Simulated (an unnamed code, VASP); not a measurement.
# SiC ((9,0) SiC nanotube) in two plane-wave programs, part 2 of 2

One calculation is typed for both programs; each brings its own data sets. How far apart do they land? The structure shown is the start of the unnamed-code relaxation below; VASP solves that cell, so the two are compared at the walk's first step.

VASP 6.6.1 and the unnamed code.

So far: The starting structure; the unnamed code: relaxation, PBE.

### Step 3. VASP: single point, PBE, start cell

Level of this step: PBE; plane waves and PAW (Si, C) (VASP).

The same cell, functional, mesh and smearing now go to VASP, with its own data sets.

Lines of VASP's logs that name or quote its potential files are left out.

Contents of INCAR:

```
SYSTEM = SiC
PREC = Accurate
ENCUT = 520
EDIFF = 1E-06
NELM = 120
ISMEAR = -1
SIGMA = 0.05
LREAL = Auto
ALGO = Normal
GGA = PE
NBANDS = 100
LORBIT = 11
LWAVE = .FALSE.
LCHARG = .FALSE.
ISIF = 2
LASPH = .TRUE.
GGA_COMPAT = .FALSE.
EFERMI = MIDGAP
KPAR = 4
```

Contents of POSCAR:

```
SiC
1.0
   15.6820000000      0.0000000000      0.0000000000
    0.0000000000     15.5470000000      0.0000000000
    0.0000000000      0.0000000000      5.3700000000
Si C
18 18
Direct
    0.7831879862      0.5000000000      0.0000000000
    0.2168120138      0.5000000000      0.5000000000
    0.2830654253      0.6836103428      0.5000000000
    0.2830654253      0.3163896572      0.5000000000
    0.4508248948      0.7813073905      0.5000000000
    0.4508248948      0.2186926095      0.5000000000
    0.6415939931      0.7473775648      0.5000000000
    0.6415939931      0.2526224352      0.5000000000
    0.7661096799      0.5976970477      0.5000000000
    0.7661096799      0.4023029523      0.5000000000
    0.2338903201      0.5976970477      0.0000000000
    0.2338903201      0.4023029523      0.0000000000
    0.3584060069      0.7473775648      0.0000000000
    0.3584060069      0.2526224352      0.0000000000
    0.5491751052      0.7813073905      0.0000000000
    0.5491751052      0.2186926095      0.0000000000
    0.7169345747      0.6836103428      0.0000000000
    0.7169345747      0.3163896572      0.0000000000
    0.2338903201      0.5976970477      0.3333333333
    0.2338903201      0.4023029523      0.3333333333
    0.3584060069      0.7473775648      0.3333333333
    0.3584060069      0.2526224352      0.3333333333
    0.5491751052      0.7813073905      0.3333333333
    0.5491751052      0.2186926095      0.3333333333
    0.7169345747      0.6836103428      0.3333333333
    0.7169345747      0.3163896572      0.3333333333
    0.7831879862      0.5000000000      0.3333333333
    0.2168120138      0.5000000000      0.8333333333
    0.2830654253      0.6836103428      0.8333333333
    0.2830654253      0.3163896572      0.8333333333
    0.4508248948      0.7813073905      0.8333333333
    0.4508248948      0.2186926095      0.8333333333
    0.6415939931      0.7473775648      0.8333333333
    0.6415939931      0.2526224352      0.8333333333
    0.7661096799      0.5976970477      0.8333333333
    0.7661096799      0.4023029523      0.8333333333
```

Contents of KPOINTS:

```
Automatic mesh
0
Gamma
1 1 15
0 0 0
```

PAW data sets: Si and C (PBE family, release 64).

Launch:

```
$ mpirun -np 4 vasp_std
```

Numbers of over 12 decimals in the logs are rounded to 6 here.

The program printed:

```text
[banner, memory and clock lines left out]
running    4 mpi-ranks, on    1 nodes
[...]
LDA part: xc-table for (Slater+PW92), standard interpolation
 POSCAR, INCAR and KPOINTS ok, starting setup
[...]
entering main loop
       N       E                     dE             d eps       ncg     rms          rms(c)
DAV:   1     0.924129756616E+03    0.92413E+03   -0.52299E+04  1600   0.111E+03
DAV:   2    -0.120312922623E+03   -0.10444E+04   -0.99247E+03  2220   0.233E+02
DAV:   3    -0.292634389246E+03   -0.17232E+03   -0.17010E+03  2048   0.906E+01
DAV:   4    -0.302051298446E+03   -0.94169E+01   -0.93829E+01  2160   0.244E+01
[...]
DAV:  20    -0.249760899340E+03   -0.82308E-05   -0.94294E-07  1416   0.196E-03    0.924E-04
DAV:  21    -0.249760901487E+03   -0.21473E-05   -0.26412E-07  1304   0.108E-03    0.388E-04
DAV:  22    -0.249760901906E+03   -0.41880E-06   -0.81639E-08  1256   0.591E-04
   1 F= -.24976090E+03 E0= -.24976090E+03  d E =-.282021E-06
```

From OUTCAR (step 3):

```text
  Total        5.8365460      5.9067857     -1.5923459      0.0000000      0.0000000      0.0000000
  in kB        7.1423998      7.2283549     -1.9486133      0.0000000      0.0000000      0.0000000
  external PRESSURE =       4.1407138 kB  Pullay stress =       0.0000000 kB

 POSITION                                       TOTAL-FORCE (eV/Angst)
 -----------------------------------------------------------------------------------
     12.28195      7.77350      0.00000        -0.425851      0.000000      0.183528
      3.40005      7.77350      2.68500         0.425851      0.000000      0.183528
      4.43903     10.62809      2.68500         0.327687     -0.273879      0.184756
      4.43903      4.91891      2.68500         0.327687      0.273879      0.184756
      7.06984     12.14699      2.68500         0.073303     -0.420063      0.185464
      7.06984      3.40001      2.68500         0.073303      0.420063      0.185464
     10.06148     11.61948      2.68500        -0.213427     -0.369380      0.185461
     10.06148      3.92752      2.68500        -0.213427      0.369380      0.185461
     12.01413      9.29240      2.68500        -0.401457     -0.144705      0.185859
     12.01413      6.25460      2.68500        -0.401457      0.144705      0.185859
      3.66787      9.29240      0.00000         0.401457     -0.144705      0.185859
      3.66787      6.25460      0.00000         0.401457      0.144705      0.185859
      5.62052     11.61948      0.00000         0.213427     -0.369380      0.185461
      5.62052      3.92752      0.00000         0.213427      0.369380      0.185461
[...]
-----------------------------------------------------------------------------------
    total drift:                                0.000000      0.000000      0.165499

  FREE ENERGIE OF THE ION-ELECTRON SYSTEM (eV)
  ---------------------------------------------------
  free  energy   TOTEN  =      -249.7609019057 eV

  energy  without entropy=     -249.7609016237  energy(sigma->0) =     -249.76090176

[... 3 further parts left out ...]
[key lines of the parts left out:]
E-fermi :  -0.3923
```

### Step 4. Comparison

Known differences besides the potentials themselves: the cutoff is 420 eV in the unnamed code and 520 eV in VASP (PREC = Accurate, projectors in real space). Total energies have different zeros and are not compared.

Forces on 10 of the 36 atoms, those with the largest forces and the largest differences (eV/Å; atoms numbered as in POSCAR):

```tsv
atom	unnamed code x, y, z	VASP x, y, z
C21	-0.288, 0.498, -0.189	-0.286, 0.503, -0.188
C22	-0.288, -0.498, -0.189	-0.286, -0.503, -0.188
C23	0.100, 0.566, -0.189	0.097, 0.569, -0.188
C25	0.441, 0.370, -0.189	0.446, 0.369, -0.176
C26	0.441, -0.370, -0.189	0.446, -0.369, -0.176
C30	-0.441, -0.370, -0.189	-0.446, -0.369, -0.176
C31	-0.100, 0.566, -0.189	-0.097, 0.569, -0.188
C32	-0.100, -0.566, -0.189	-0.097, -0.569, -0.188
C33	0.288, 0.498, -0.189	0.286, 0.503, -0.188
C34	0.288, -0.498, -0.189	0.286, -0.503, -0.188
```

The forces differ by 4.2 meV/Å r.m.s., which is 1.4 % of the r.m.s. force of 0.312 eV/Å (both taken over all components).

### Step 5. Results

- r.m.s. force difference (single point, PBE, start cell): 1.4 % of the r.m.s. force

What this shows: The r.m.s. force difference is 1.4 % of the r.m.s. force (single point, PBE, start cell), within the 3 % picked in this series as the mark of a large difference. VASP runs on this material, other cells and data sets included, that failed, so that no pair exists: single point, PBE (timeout). How closely two codes agree says nothing of how well the functional describes the real material.

[Lines on the potential files, build, host, timing and source positions are cut from VASP's logs without a mark.]

[Logs are printed without paths, hosts, clocks, repeated set-up lines and the standing remarks that a program may print on its own settings, such as how far it seeks lower states.]

[Hosts, paths, dates, database ids (printed as entryN), source tags and the programs' standing remarks are cut or masked in the printed files.]

[VASP runs that did not converge can be left out without a line of their own.]
